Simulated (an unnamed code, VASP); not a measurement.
# Cross-check of Cd2SeS between VASP and the unnamed code

One calculation is typed for both programs; each brings its own data sets. How far apart do they land? Of the first pair: The structure shown is the start of the unnamed-code relaxation below; VASP solves that cell, so the two are compared at the walk's first step.

Method: plane waves, with VASP 6.6.1 beside it; LDA, in the unnamed code.

### 1. Set-up

The cell holds 16 atoms: 8 Cd, 4 S and 4 Se. Cell: a = 4.233 Å, b = 4.233 Å, c = 23.947 Å, α = 90.0°, β = 90.0°, γ = 90.0°. It derives from CdS and CdSe. As first built, before any earlier steps moved the atoms or strained the cell (in the runner's words): kind superlattice; a CdS; b CdSe; planes_each 8; in_plane_lattice_ang 5.9868; series ['offset CdS CdSe', 5.9868, 'in-plane lattice (Å)']. The structure's axis is c.

### 2. The unnamed code: relaxation, LDA

The unnamed code runs on its default PAW (the set named soft_2) files.

The two programs are compared at the cell with which this relaxation starts, whose forces are those of its first step.

Input file input.yaml:

```yaml
crystal:
  lattice:
    - [4.2332865119, 0.0, 0.0]
    - [0.0, 4.2332865119, 0.0]
    - [0.0, 0.0, 23.9470847944]
  atoms:
    - { symbol: Cd, position: [0.0, 0.0, 0.0] }
    - { symbol: S, position: [0.5, 0.0, 0.0591288223] }
    - { symbol: Cd, position: [0.5, 0.5, 0.1182576445] }
    - { symbol: S, position: [0.0, 0.5, 0.1773864668] }
    - { symbol: Cd, position: [0.0, 0.0, 0.236515289] }
    - { symbol: S, position: [0.5, 0.0, 0.2956441113] }
    - { symbol: Cd, position: [0.5, 0.5, 0.3547729335] }
    - { symbol: S, position: [0.0, 0.5, 0.4139017558] }
    - { symbol: Cd, position: [0.0, 0.0, 0.4730305781] }
    - { symbol: Se, position: [0.5, 0.0, 0.5389017558] }
    - { symbol: Cd, position: [0.5, 0.5, 0.6047729335] }
    - { symbol: Se, position: [0.0, 0.5, 0.6706441113] }
    - { symbol: Cd, position: [0.0, 0.0, 0.736515289] }
    - { symbol: Se, position: [0.5, 0.0, 0.8023864668] }
    - { symbol: Cd, position: [0.5, 0.5, 0.8682576445] }
    - { symbol: Se, position: [0.0, 0.5, 0.9341288223] }
kpoints:
  mp_grid: { grid: [6, 6, 1] }
scf:
  occupations: { method: fermi_dirac, width: 0.02 }
  n_extra_bands: 16
hamiltonian:
  xc: lda
  pseudopotentials: { kind: paw }
output:
  forces: true
relax:
  f_tol: 0.03
  max_steps: 40
  cell: { fix: [a, b, angles] }
```

Run with:

```bash
dft run input.yaml --threads 3 --pin off --max-ram 8192MiB --backend cpu --events-out ev --progress --plain --runs-dir out
```

Numbers of over 12 decimals in the logs are rounded to 6 here.

The program printed:

```text
scf.n_extra_bands = 16 over 124 filled bands (N_el = 248.0): the run solves 140 bands
Engine: dft, x86_64-unknown-linux-gnu
Pseudopotentials: kind: paw
Pseudopotential: Cd, paw, valence charge 20, recommended cutoff 420 eV (normal), Cd.paw
Pseudopotential: S, paw, valence charge 6, recommended cutoff 420 eV (normal), S.paw
Pseudopotential: Se, paw, valence charge 16, recommended cutoff 420 eV (normal), Se.paw
Functional definition: SPW92
  exchange = slater_x
  correlation = pw_c
Crystal: 16 atoms, lattice volume = 429.149 Å³
Basis set: ecut = 420 eV, 8305 PW (Γ)
Bands: 140, of which v1, the nominal top of the filled ones, is band 124 counted from 1 (123 counted from 0)
Symmetry: 8 space group operations
Space group: P-4m2 (ITA 115), of the structure as read, at distance tolerance 7.5e-5 Å
k-points: 10 of 36
Non-local potential: Cd, projectors of the file, l = 0: 3, l = 1: 2, l = 2: 2, l = 3: 1
Non-local potential: S, projectors of the file, l = 0: 2, l = 1: 2, l = 2: 2
Non-local potential: Se, projectors of the file, l = 0: 2, l = 1: 2, l = 2: 3, l = 3: 1
PAW form: soft (Blöchl's): semilocal exchange-correlation on the pseudo side does not see the compensation charge
PAW frozen core: Cd, regenerated for the run's functional, and the local potential with it (the file was generated under x = pbe(κ = 0.804, μ = 0.219515), c = pbe(β = 0.066725))
PAW frozen core: S, regenerated for the run's functional, and the local potential with it (the file was generated under x = pbe(κ = 0.804, μ = 0.219515), c = pbe(β = 0.066725))
PAW frozen core: Se, regenerated for the run's functional, and the local potential with it (the file was generated under x = pbe(κ = 0.804, μ = 0.219515), c = pbe(β = 0.066725))
PAW one-centre angular grid: Cd, 590 points (default); XC on 64 Gauss nodes
PAW one-centre angular grid: S, 110 points (default); XC on 64 Gauss nodes
PAW one-centre angular grid: Se, 590 points (default); XC on 64 Gauss nodes
Initial density: superposition of atomic densities (neutral atoms: chi_scale 0, normalization atom), corrected by the library's trained network
Initial wavefunctions: pseudopotential atomic-orbital guess
Functional: x = slater, c = lda
SCF iter   1: F=—  HF=-89963.309716 eV  |F-HF|=—  |Δ(HF+E_count)|=         —  Δρ=7.80e-3  dr2=2.54e-1  ethr=1.77e-3  ⟨swp⟩=6.0  Hψ=4857  notcnv=0
preconditioner: auto → Resta (q_TF=auto, 2.490 Å⁻¹)  ε∞=5.2  [insulator: Δε(μ)=0.413 eV  Ē_g=10.476 eV  σ=0.020 eV  W_gap=1.00  n_scr=122 (ndim 8)  ℏωp=21.5 eV  f_vac=0.174  D(μ)=0.00/eV (n_scr^D=0)  ε∞_Penn≈5.2]
SCF iter   2: F=—  HF=-89963.244094 eV  |F-HF|=—  |Δ(HF+E_count)|=   6.56e-2  Δρ=3.20e-3  dr2=4.45e-2  ethr=1.02e-4  ⟨swp⟩=2.7  Hψ=2716  notcnv=0  defer=90
SCF iter   3: F=—  HF=-89963.232567 eV  |F-HF|=—  |Δ(HF+E_count)|=   1.15e-2  Δρ=9.85e-4  dr2=4.28e-3  ethr=1.79e-5  ⟨swp⟩=2.0  Hψ=1787  notcnv=0  defer=90
SCF iter   4: F=—  HF=-89963.231992 eV  |F-HF|=—  |Δ(HF+E_count)|=   5.75e-4  Δρ=2.24e-4  dr2=3.25e-4  ethr=1.72e-6  ⟨swp⟩=2.0  Hψ=1539  notcnv=0  defer=90
SCF iter   5: F=—  HF=-89963.232046 eV  |F-HF|=—  |Δ(HF+E_count)|=   5.38e-5  Δρ=8.66e-5  dr2=5.01e-5  ethr=1.31e-7  ⟨swp⟩=2.0  Hψ=2227  notcnv=0  defer=90
SCF iter   6: F=—  HF=-89963.232334 eV  |F-HF|=—  |Δ(HF+E_count)|=   2.87e-4  Δρ=2.97e-5  dr2=5.87e-6  ethr=2.02e-8  ⟨swp⟩=2.0  Hψ=2240  notcnv=0  defer=90
SCF iter   7: F=—  HF=-89963.232334 eV  |F-HF|=—  |Δ(HF+E_count)|=   8.12e-8  Δρ=1.06e-5  dr2=4.88e-7  ethr=2.37e-9  ⟨swp⟩=2.0  Hψ=2230  notcnv=0  defer=90
SCF iter   8: F=-89963.232334 eV  HF=-89963.232334 eV  |F-HF|=2.72e-8  |Δ(HF+E_count)|=   1.22e-7  Δρ=2.94e-6  dr2=4.25e-8  ethr=4.03e-11  ⟨swp⟩=4.0  Hψ=4836  notcnv=0
SCF 1 converged in 8 iterations: F = -89963.232334 eV  dr2 = 4.25e-8
  greatest PAW one-centre occupation: 1.000 electrons in one spin orbital (limit 2), on the Cd atom at site 12 (counted from 0), in its partial waves of l = 0
relax step   1: F+E_penalty+E_count = -89963.23233374 eV  Δ(F+E_penalty+E_count) = +0.000e0 eV  max|allowed force component| = 5.047e-2 eV/Å  Δτ_max = 0.0000 Å  P = -2.967 GPa  Ω = 429.149 Å³  fix = [a, b, alpha, beta, gamma]  reactions: a -2.944, b -2.944 GPa  (8 SCF iters, dr2 threshold 1.00e-7 eV, accepted)
[...]
relax step   2: F+E_penalty+E_count = -89963.41066529 eV  Δ(F+E_penalty+E_count) = -1.783e-1 eV  max|allowed force component| = 1.276e-1 eV/Å  Δτ_max = 0.0495 Å  P = -0.217 GPa  Ω = 407.768 Å³  energy of the carried Pulay correction = +2.747e-3 eV  fix = [a, b, alpha, beta, gamma]  reactions: a -0.514, b -0.514 GPa  (7 SCF iters, dr2 threshold 1.60e-6 eV, accepted)
[...]
relax step   3: F+E_penalty+E_count = -89963.41984117 eV  Δ(F+E_penalty+E_count) = -9.176e-3 eV  max|allowed force component| = 1.486e-2 eV/Å  Δτ_max = 0.0671 Å  P = -0.511 GPa  Ω = 409.703 Å³  energy of the carried Pulay correction = +2.492e-3 eV  fix = [a, b, alpha, beta, gamma]  reactions: a -0.765, b -0.765 GPa  (6 SCF iters, dr2 threshold 1.02e-6 eV, accepted)
[...]
relax step   4: F+E_penalty+E_count = -89963.41725673 eV  Δ(F+E_penalty+E_count) = +2.584e-3 eV  max|allowed force component| = 1.497e-2 eV/Å  Δτ_max = 0.0000 Å  P = -0.510 GPa  Ω = 409.703 Å³  fix = [a, b, alpha, beta, gamma]  reactions: a -0.764, b -0.764 GPa  stress off target by 2.16e-3 GPa on what of the cell is left free  SCF on the basis re-selected at this cell (its energy is not comparable with the rows above)  (6 SCF iters)
basis re-selected at this cell: Δ(F+E_penalty+E_count) = +2.584e-3 eV, ΔP = +0.001 GPa vs the last step (what re-selecting the basis moved, of the pressure what is left beyond the Pulay correction that the steps carried, after the strain that the cell walked since its last selection, with what the two solves' SCF thresholds leave and, on support functions, any second-order correction that the steps lacked; it is no measure of the basis error at this ecutwfc). The dense FFT grid was sized anew with the basis: this SCF ran on 30×30×160 points, the steps before it on 30×30×162, so part of this shift can come from that change (see relax.cell in the input reference). [rest of the remark cut]
SCF converged after 6 iterations
Free energy (F): -89963.417257 eV
Harris-Foulkes:  -89963.417257 eV  (|F-HF|=0.00e0)
Internal energy: -89963.417257 eV  (E = F + TS)
E sigma→0 (E₀):  -89963.417257 eV
Entropy (-TS):   -0.000000 eV (-0.000 meV/atom)
Fermi energy:    7.744845 eV
--- Per-component energies (eV) ---
  E_band       = -5572.636100
  E_kinetic    = 4950.331724
  E_local      = -44498.049741  (includes V_loc(G=0)·N_el)
  E_nonlocal   = -1911.998079
  E_hartree    = 20951.212817
  E_xc         = -2204.315012
  E_vxc        = -2517.153644  (∫ρ·V_xc dr)
  E_paw        = -41162.271025  (= ΣΔE_a)
  E_vpaw       = -3498.191024  (= ΣTr[D̂ρ^β])
  E_aug_tail   = -0.002212  (compensation charges beyond the density's cutoff)
  E_ewald      = -26103.940518
  E_core_change = 15.614790  (= ΣΔE_core)
  E_smearing   = -0.000000  (= −TS)
  E_closure    = -0.000000  (closes the sum)
  Σ components = -89963.417257   (vs F -89963.417257, Δ=0.00e0)
--- Forces (eV/Å), atoms counted from 1 ---
  atom   1  Cd     0.00000000     0.00000000    -0.01496983
  atom   2  S     -0.00000000     0.00000000    -0.01093424
  atom   3  Cd     0.00000000     0.00000000     0.00355218
  atom   4  S     -0.00000000     0.00000000     0.00350605
  atom   5  Cd     0.00000000     0.00000000     0.00000000
  atom   6  S     -0.00000000     0.00000000    -0.00350605
  atom   7  Cd     0.00000000     0.00000000    -0.00355218
  atom   8  S     -0.00000000     0.00000000     0.01093424
  atom   9  Cd     0.00000000     0.00000000     0.01496983
  atom  10  Se    -0.00000000     0.00000000     0.01153236
  atom  11  Cd     0.00000000     0.00000000    -0.00425776
  atom  12  Se    -0.00000000     0.00000000    -0.00429576
  atom  13  Cd     0.00000000     0.00000000     0.00000000
  atom  14  Se    -0.00000000     0.00000000     0.00429576
  atom  15  Cd     0.00000000     0.00000000     0.00425776
  atom  16  Se    -0.00000000     0.00000000    -0.01153236
  max |Σ_I F_I| component: 2.16e-16 eV/Å
--- Stress (GPa, compression-positive) ---
       -0.764145       0.000000      -0.000000
        0.000000      -0.764145       0.000000
       -0.000000       0.000000      -0.002161
  P = ⅓ Tr σ = -0.5102 GPa (-5.102 kbar)
--- Relaxed structure (3 steps of the walk, 3 accepted, 1 SCFs on fresh bases) ---
  F+E_penalty+E_count = -89963.41725673 eV   max|allowed force component| = 1.497e-2 eV/Å   (the final SCF, on the basis selected at the relaxed cell)
  cell:  # Å, volume = 409.7028 Å³
    - [4.2332865119, 0.0, 0]
    - [0.0, 4.2332865119, 0.0]
    - [0, 0.0, 22.861969]
  atoms:
    - { symbol: Cd, position: [0, 0.0, 0.000735666] }
    - { symbol: S, position: [0.5, 0.0, 0.059874] }
    - { symbol: Cd, position: [0.5, 0.5, 0.118796] }
    - { symbol: S, position: [0, 0.5, 0.177633] }
    - { symbol: Cd, position: [0, 0.0, 0.236515] }
    - { symbol: S, position: [0.5, 0.0, 0.295397] }
    - { symbol: Cd, position: [0.5, 0.5, 0.354235] }
    - { symbol: S, position: [0, 0.5, 0.413157] }
    - { symbol: Cd, position: [0, 0.0, 0.472295] }
    - { symbol: Se, position: [0.5, 0.0, 0.538249] }
    - { symbol: Cd, position: [0.5, 0.5, 0.604296] }
    - { symbol: Se, position: [0, 0.5, 0.670429] }
    - { symbol: Cd, position: [0, 0.0, 0.736515] }
    - { symbol: Se, position: [0.5, 0.0, 0.802601] }
    - { symbol: Cd, position: [0.5, 0.5, 0.868735] }
    - { symbol: Se, position: [0, 0.5, 0.934782] }
```

Wall time 60 s (3 threads of Intel Xeon at 2.80GHz (Skylake/Cascade Lake), shared host); peak memory 1.4 GiB.

Reading the cycles: dr2 is the Hartree energy of the density residual (eV), the measure of convergence; HF is the Harris–Foulkes estimate of the energy, which meets the free energy F at convergence.

[end of part 1 of 2]

[Lines on the potential files, build, host, timing and source positions are cut from VASP's logs without a mark.]

[Logs are printed without paths, hosts, clocks, repeated set-up lines and the standing remarks that a program may print on its own settings, such as how far it seeks lower states.]

[Hosts, paths, dates, database ids (printed as entryN), source tags and the programs' standing remarks are cut or masked in the printed files.]

[VASP runs that did not converge can be left out without a line of their own.]
